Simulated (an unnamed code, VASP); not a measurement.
**AsC: VASP beside the unnamed code**

```
C As
1.0
     0.00000    2.22365    2.22365
     2.22365    0.00000    2.22365
     2.22365    2.22365    0.00000
C As
1 1
Direct
  0.00000 0.00000 0.00000
  0.50000 0.50000 0.50000
```

The cell was built by a generator and needn't be a form met in nature.

Alike in both runs: functional r2SCAN; k mesh 6 × 6 × 6; no spin polarisation.

The unnamed code relaxed the structure, and its values are those at the end. VASP's run is a single point on that final structure, the one shown.

|  | VASP | unnamed code |
| --- | --- | --- |
| version | VASP 6.6.1 | unnamed code |
| potentials or method | VASP PAW PBE potentials, release 64 (C, As) | PAW plane waves |
| plane-wave cutoff (eV) | 520 | 500 |
| occupations | fermi-dirac, width 0.1 eV | fermi-dirac |
| valence electrons in the cell | 9 | 19 |

VASP gave:

* gap on the k mesh at the Fermi level (eV): none
* pressure (GPa): 0.2

Question: Estimate the unnamed code's values.

Answer: gap on the k mesh at the Fermi level (eV): none; pressure (GPa): 0.0.

A gap of «none» marks a metal or a gap that the smearing closes. The two sets of potentials don't hold the same shells in valence.

Caveats: the k mesh is coarse (spacing up to 0.41 Å⁻¹), so the values aren't converged; the PAW data sets were made with another functional, which shifts forces and pressure a little (VASP).

Cost of the runs:

|  | VASP | unnamed code |
| --- | --- | --- |
| wall time | not given | 12 s |
| run on | 1 core | 1 thread |
| processor | Intel Xeon 6975P-C (Granite Rapids) | Arm Neoverse V1 |
| launch command | `mpirun -np 1 vasp_std > vasp.out` | `dft run input.yaml --threads 1 --pin off --max-ram 2560MiB --backend cpu --events-out ev --progress --plain --runs-dir out` |

Each run was timed once on a shared host, so it is rough. The unnamed code's time covers its whole relaxation, of 7 steps. The unnamed code was a development build. These times show the scale of the cost.
